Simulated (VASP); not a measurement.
A 63-atom supercell of BN (zinc blende) holds C on the N site with a neighbouring B vacancy in charge state +1. It is relaxed twice, with the total moment held at 1 and at 3 μB. All values below come from PBE GGA, VASP's PBE PAW potentials (set 64) (plane waves; VASP). Run with PREC = Normal, LREAL = Auto, ISYM = 0, NELECT = 251.0, EDIFF = 1E-5, 400 eV cut-off, 1×1×1 Γ-centred mesh, Gaussian smearing of 0.050 eV, potentials B N C.

The cell is charged, with a uniform compensating background. The supercell is sampled at Γ alone, which is coarse: total energies, pressure and levels can be off, energies of defects by several tenths of an eV.

### Question
Which spin state lies lower, and by how much?

### Answer
The state with 1 μB lies lower, by 0.62 eV.

The cell is a supercell with a defect, built from BN (zinc blende).
